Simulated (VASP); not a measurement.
Calculation: PBEsol GGA, VASP's PBE PAW potentials (set 64) (plane waves; VASP).

A VASP calculation is set up with these files.

**KPOINTS**
```
K-points
0
G
 9 9 6
```

### INCAR
```
SYSTEM  =  MnSb
PREC  =  Accurate; ENCUT  =  500; LREAL  =  .FALSE.
LASPH  =  .TRUE.
EDIFF  =  1E-6; NELM  =  100; ALGO  =  Normal
LMAXMIX  =  4
ISMEAR  =  1; SIGMA  =  0.1
GGA  =  PS
MAGMOM  =  2*2.8 2*-0.1
ISPIN  =  2
IBRION  =  2; NSW  =  40; ISIF  =  3
EDIFFG  =  -0.02
LWAVE  =  .FALSE.; LCHARG  =  .FALSE.; LORBIT  =  10
```

POSCAR:
```
MnSb
1
    1.9914678612    -3.4493235907     0.0000000000
    1.9914678612     3.4493235907     0.0000000000
    0.0000000000    -0.0000000000     5.4473024095
Mn Sb
2 2
Direct
  1.0000000000   0.0000000000   0.5000000000
  1.0000000000   0.0000000000   0.0000000000
  0.3333330000   0.6666670000   0.2500000000
  0.6666670000   0.3333330000   0.7500000000
```

POTCAR, in this order: Mn_pv Sb (PBE.64 set). Program: vasp_std.

The run wrote:

### OSZICAR
```
       N       E                     dE             d eps       ncg     rms          rms(c)
DAV:   1     0.310604127152E+03    0.31060E+03   -0.18631E+04  5440   0.142E+03
DAV:   2    -0.133560321618E+02   -0.32396E+03   -0.31376E+03  4948   0.396E+02
DAV:   3    -0.302740904807E+02   -0.16918E+02   -0.16391E+02  5893   0.983E+01
DAV:   4    -0.306504642844E+02   -0.37637E+00   -0.37477E+00  5238   0.141E+01
DAV:   5    -0.306579963094E+02   -0.75320E-02   -0.75296E-02  5716   0.234E+00    0.163E+01
DAV:   6    -0.319413918114E+02   -0.12834E+01   -0.37665E+01  5160   0.611E+01    0.195E+01
DAV:   7    -0.284621159968E+02    0.34793E+01   -0.15642E+01  5015   0.425E+01    0.614E+00
DAV:   8    -0.285104418754E+02   -0.48326E-01   -0.78882E-01  4967   0.480E+00    0.262E+00
DAV:   9    -0.284852937396E+02    0.25148E-01   -0.18100E-01  5179   0.375E+00    0.911E-01
DAV:  10    -0.284864889744E+02   -0.11952E-02   -0.11646E-02  5236   0.836E-01    0.599E-01
DAV:  11    -0.284862387958E+02    0.25018E-03   -0.73423E-04  5351   0.215E-01    0.322E-01
DAV:  12    -0.284861562873E+02    0.82508E-04   -0.43320E-04  5344   0.176E-01    0.147E-01
DAV:  13    -0.284861698273E+02   -0.13540E-04   -0.90964E-05  5445   0.706E-02    0.753E-02
DAV:  14    -0.284861729038E+02   -0.30765E-05   -0.27991E-05  5304   0.443E-02    0.369E-02
DAV:  15    -0.284861727703E+02    0.13348E-06   -0.37496E-06  4148   0.187E-02
   1 F= -.28486173E+02 E0= -.28485731E+02  d E =-.284862E+02  mag=     5.6212
```

### OUTCAR
```
------------------------ aborting loop because EDIFF is reached ----------------------------------------
  FORCE on cell =-STRESS in cart. coord.  units (eV):
  Direction    XX          YY          ZZ          XY          YZ          ZX
  --------------------------------------------------------------------------------------
  Total       -0.0012199     -0.0012199      0.0441083      0.0000000      0.0000000      0.0000000
  in kB       -0.0261160     -0.0261160      0.9443048      0.0000000      0.0000000      0.0000000
  external PRESSURE =       0.2973576 kB  Pullay stress =       0.0000000 kB
  volume of cell :       74.84
      direct lattice vectors                 reciprocal lattice vectors
     1.991467861 -3.449323591  0.000000000     0.251071087 -0.144955956  0.000000000
     1.991467861  3.449323591  0.000000000     0.251071087  0.144955956  0.000000000
     0.000000000  0.000000000  5.447302409     0.000000000  0.000000000  0.183577104
 POSITION                                       TOTAL-FORCE (eV/Angst)
 -----------------------------------------------------------------------------------
      0.00000      0.00000      2.72365         0.000000      0.000000      0.000000
      0.00000      0.00000      0.00000         0.000000      0.000000      0.000000
      1.99147      1.14978      1.36183        -0.000000      0.000000     -0.000000
      1.99147     -1.14978      4.08548         0.000000     -0.000000      0.000000
 -----------------------------------------------------------------------------------
    total drift:                               -0.000000      0.000000      0.000000
  FREE ENERGIE OF THE ION-ELECTRON SYSTEM (eV)
  ---------------------------------------------------
  free  energy   TOTEN  =       -28.4861727703 eV

  energy  without entropy=      -28.4848484143  energy(sigma->0) =      -28.48573132

 total charge

# of ion       s       p       d       tot
------------------------------------------
    1        0.302   6.267   5.145  11.713
    2        0.302   6.267   5.145  11.713
    3        1.121   1.318   0.063   2.503
    4        1.121   1.318   0.063   2.503
--------------------------------------------------
tot          2.845  15.171  10.416  28.432

 magnetization (x)

# of ion       s       p       d       tot
------------------------------------------
    1        0.027   0.028   2.790   2.845
    2        0.027   0.028   2.790   2.845
    3       -0.006  -0.110   0.006  -0.110
    4       -0.006  -0.110   0.006  -0.110
--------------------------------------------------
tot          0.042  -0.165   5.591   5.468

 reached required accuracy - stopping structural energy minimisation
```
(Selected blocks of OUTCAR.)

The compound is MnSb in the NiAs type structure. It was relaxed first, which changed the volume by -12 %.
